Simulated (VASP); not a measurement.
Consider the following.

```
Tc
1.0
    2.73658     0.00000     0.00000
   -1.36829     2.36995     0.00000
    0.00000     0.00000     4.39490
Tc
2
Direct
  0.33168   0.66549   0.25249
  0.66832   0.33451   0.74751
```

Computed with PBE GGA, VASP's PBE PAW potentials (set 64) (plane waves; VASP). Numerical set-up: 300 eV cut-off, 10×10×6 Γ-centred mesh, Fermi-Dirac smearing of 0.10 eV, potentials Tc_pv.

At this cut-off the stress carries a Pulay error, which pulls relaxed volumes low.

Task: Give the stress tensor in GPa (positive for a compressed cell).

Result: 
```
 3.06   0.13  -0.03
 0.13   2.80  -0.03
-0.03  -0.03   1.33
```
The pressure is its mean diagonal, 2.39 GPa.

The structure comes from a computed database's Tc entry; how it stands against other phases isn't given here. The cell was not relaxed at this level, atoms are displaced from their ideal sites.
